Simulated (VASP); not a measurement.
All values below come from PBE GGA, VASP's PBE PAW potentials (set 64) (plane waves; VASP 6.6.1).

VASP ran on this input.

POSCAR:
```
HfS2
1
    3.6170940000     0.0000000000     0.0000000000
   -1.8085470000     3.1324950000     0.0000000000
    0.0000000000     0.0000000000     6.0180160000
Hf S
1 2
Direct
  0.0000000000   0.0000000000   0.0000000000
  0.6666670000   0.3333330000   0.7639500000
  0.3333330000   0.6666670000   0.2360500000
```

File KPOINTS:
```
Automatic
0
Gamma
 7 7 4
```

### INCAR
```
ALGO = Normal
EDIFF = 1E-6
ENCUT = 300
GGA = PE
ISIF = 2
ISMEAR = 0
LASPH = T
LCHARG = F
LMAXMIX = 6
LREAL = F
LWAVE = F
NELM = 100
PREC = Accurate
SIGMA = 0.01
SYSTEM = HfS2
```

POTCAR, in this order: Hf_pv S (PBE.64 set). Program: vasp_std.

Output

OUTCAR:
```
 ion  position               nearest neighbor table
   1  0.000  0.000  0.000-   2 2.53   3 2.53   3 2.53   2 2.53   2 2.53   3 2.53
   2  0.667  0.333  0.764-   1 2.53   1 2.53   1 2.53
   3  0.333  0.667  0.236-   1 2.53   1 2.53   1 2.53
  LATTYP: Found a hexagonal cell.
 ALAT       =     3.6170940000
 C/A-ratio  =     1.6637709719
 Subroutine PRICEL returns:
 Original cell was already a primitive cell.
 Subroutine GETGRP returns: Found 12 space group operations
The static configuration has the point symmetry D_3d.
The dynamic configuration has the point symmetry D_3d.
 Subroutine INISYM returns: Found 12 space group operations
 Subroutine IBZKPT returns following result:
 Found     28 irreducible k-points:

 Following reciprocal coordinates:
            Coordinates               Weight
  0.000000  0.000000  0.000000      1.000000
  0.142857  0.000000  0.000000      6.000000
  0.285714  0.000000  0.000000      6.000000
  0.428571  0.000000  0.000000      6.000000
  0.142857  0.142857  0.000000      6.000000
  0.285714  0.142857  0.000000     12.000000
  0.428571  0.142857  0.000000      6.000000
  0.285714  0.285714  0.000000      6.000000
  0.000000  0.000000  0.250000      2.000000
  0.142857  0.000000  0.250000      6.000000
  0.000000  0.142857  0.250000      6.000000
  0.285714  0.000000  0.250000      6.000000
  0.000000  0.285714  0.250000      6.000000
  0.428571  0.000000  0.250000      6.000000
  0.000000  0.428571  0.250000      6.000000
  0.142857  0.142857  0.250000     12.000000
  0.285714  0.142857  0.250000     12.000000
 -0.142857  0.428571  0.250000     12.000000
  0.428571  0.142857  0.250000     12.000000
  0.285714  0.285714  0.250000     12.000000
  0.000000  0.000000  0.500000      1.000000
  0.142857  0.000000  0.500000      6.000000
  0.285714  0.000000  0.500000      6.000000
  0.428571  0.000000  0.500000      6.000000
  0.142857  0.142857  0.500000      6.000000
  0.285714  0.142857  0.500000     12.000000
  0.428571  0.142857  0.500000      6.000000
  0.285714  0.285714  0.500000      6.000000
   k-points           NKPTS =     28   k-points in BZ     NKDIM =     28   number of bands    NBANDS=     15
   number of dos      NEDOS =    301   number of ions     NIONS =      3
   total plane-waves  NPLWV =  14400
   dimension x,y,z NGX =    20 NGY =   20 NGZ =   36
   dimension x,y,z NGXF=    40 NGYF=   40 NGZF=   72
   ions per type =               1   2
   PREC   = accura    normal or accurate (medium, high low for compatibility)
   ISTART =      0    job   : 0-new  1-cont  2-samecut
   ICHARG =      2    charge: 1-file 2-atom 10-const
   ISPIN  =      1    spin polarized calculation?
   LNONCOLLINEAR =      F non collinear calculations
   LSORBIT =      F    spin-orbit coupling
   INIWAV =      1    electr: 0-lowe 1-rand  2-diag
   ENCUT  =  300.0 eV  22.05 Ry    4.70 a.u.   5.11  5.11  8.50*2*pi/ulx,y,z
   NELM   =    100;   NELMIN=  2; NELMDL= -5     # of ELM steps
   EDIFF  = 0.1E-05   stopping-criterion for ELM
   LREAL  =      F    real-space projection
   NLSPLINE    = F    spline interpolate recip. space projectors
   LMAXMIX     =    6 max onsite mixed and CHGCAR
   VOSKOWN=      0    Vosko Wilk Nusair interpolation
   EDIFFG = 0.1E-04   stopping-criterion for IOM
   NSW    =      0    number of steps for IOM
   NBLOCK =      1;   KBLOCK =      1    inner block; outer block
   IBRION =     -1    ionic relax: 0-MD 1-quasi-New 2-CG
   NFREE  =      0    steps in history (QN), initial steepest desc. (CG)
   ISIF   =      2    stress and relaxation
   ISYM   =      2    0-nonsym 1-usesym 2-fastsym
   TEIN   =    0.0    initial temperature
   TEBEG  =    0.0;   TEEND  =   0.0 temperature during run
...
```

OSZICAR:
```
       N       E                     dE             d eps       ncg     rms          rms(c)
DAV:   1     0.674262777242E+02    0.67426E+02   -0.85086E+03   888   0.844E+02
DAV:   2    -0.208344772208E+02   -0.88261E+02   -0.85752E+02  1106   0.206E+02
DAV:   3    -0.246165551469E+02   -0.37821E+01   -0.37762E+01  1148   0.419E+01
DAV:   4    -0.246623704960E+02   -0.45815E-01   -0.45806E-01  1136   0.530E+00
DAV:   5    -0.246633735220E+02   -0.10030E-02   -0.10029E-02  1176   0.688E-01    0.513E+01
DAV:   6    -0.229811361631E+02    0.16822E+01   -0.54602E+00   994   0.118E+01    0.379E+01
DAV:   7    -0.229444581214E+02    0.36678E-01   -0.18514E+00  1120   0.845E+00    0.356E+00
DAV:   8    -0.228788857010E+02    0.65572E-01   -0.32841E-01   980   0.352E+00    0.186E+00
DAV:   9    -0.228767363699E+02    0.21493E-02   -0.28456E-02  1240   0.111E+00    0.881E-01
DAV:  10    -0.228767566249E+02   -0.20255E-04   -0.28306E-03  1127   0.305E-01    0.340E-01
DAV:  11    -0.228768452942E+02   -0.88669E-04   -0.49230E-04  1138   0.134E-01    0.276E-01
DAV:  12    -0.228768259453E+02    0.19349E-04   -0.89486E-05  1134   0.524E-02    0.712E-02
DAV:  13    -0.228768277477E+02   -0.18024E-05   -0.70569E-06  1078   0.183E-02    0.164E-02
DAV:  14    -0.228768282021E+02   -0.45434E-06   -0.12302E-06  1011   0.737E-03
   1 F= -.22876828E+02 E0= -.22876828E+02  d E =-.117565E-84
```

### OUTCAR
```
------------------------ aborting loop because EDIFF is reached ----------------------------------------
  FORCE on cell =-STRESS in cart. coord.  units (eV):
  Direction    XX          YY          ZZ          XY          YZ          ZX
  --------------------------------------------------------------------------------------
  Total        1.1747726      1.1747724      1.4116612      0.0000000     -0.0000000     -0.0000000
  in kB       27.6032909     27.6032858     33.1693949      0.0000000     -0.0000000     -0.0000000
  external PRESSURE =      29.4586572 kB  Pullay stress =       0.0000000 kB
  volume of cell :       68.19
      direct lattice vectors                 reciprocal lattice vectors
     3.617094000  0.000000000  0.000000000     0.276465030  0.159617174  0.000000000
    -1.808547000  3.132495000  0.000000000     0.000000000  0.319234348  0.000000000
     0.000000000  0.000000000  6.018016000     0.000000000  0.000000000  0.166167720
  FREE ENERGIE OF THE ION-ELECTRON SYSTEM (eV)
  ---------------------------------------------------
  free  energy   TOTEN  =       -22.8768282021 eV

  energy  without entropy=      -22.8768282021  energy(sigma->0) =      -22.87682820
```
(Selected blocks of OUTCAR.)

### OUTCAR
```
 val. band max:        3.0145301031   @ k =   0.1429   0.0000   0.0000

 cond. band min:       4.2441846164   @ k =   0.4286   0.0000   0.5000


 Fermi energy:         3.1512392909

 k-point     1 :       0.0000    0.0000    0.0000
  band No.  band energies     occupation
      1     -27.6046      2.00000
      2     -27.4822      2.00000
      3     -27.4822      2.00000
      4     -10.0493      2.00000
      5      -8.3347      2.00000
      6      -1.6038      2.00000
      7       0.2292      2.00000
      8       0.2292      2.00000
      9       2.9565      2.00000
     10       2.9977      2.00000
     11       2.9977      2.00000
     12       5.0670      0.00000
     13       5.0670      0.00000
     14       5.7628      0.00000
     15       8.6958      0.00000

 k-point     2 :       0.1429    0.0000    0.0000
  band No.  band energies     occupation
      1     -27.5971      2.00000
      2     -27.5214      2.00000
      3     -27.4911      2.00000
      4      -9.8100      2.00000
      5      -8.3743      2.00000
      6      -1.3202      2.00000
      7      -0.0304      2.00000
      8       0.3527      2.00000
      9       1.7299      2.00000
     10       2.4995      2.00000
     11       3.0145      2.00000
     12       5.0340      0.00000
     13       5.6906      0.00000
     14       6.1152      0.00000
     15       8.1881      0.00000

 k-point     3 :       0.2857    0.0000    0.0000
  band No.  band energies     occupation
      1     -27.6092      2.00000
      2     -27.5795      2.00000
      3     -27.5106      2.00000
      4      -9.2291      2.00000
      5      -8.4485      2.00000
      6      -0.8433      2.00000
      7      -0.2004      2.00000
      8       0.1101      2.00000
      9       0.5508      2.00000
     10       1.9316      2.00000
     11       2.4190      2.00000
     12       4.6442      0.00000
     13       6.5265      0.00000
     14       6.8035      0.00000
     15       8.8432      0.00000
...
```

At this cut-off the stress carries a Pulay error, which pulls relaxed volumes low. Unless said otherwise, spin-orbit coupling is left out, though it shifts the bands of the heavy elements here.

The structure comes from a computed database's HfS2 entry; how it stands against other phases isn't given here. The cell was not relaxed at this level.
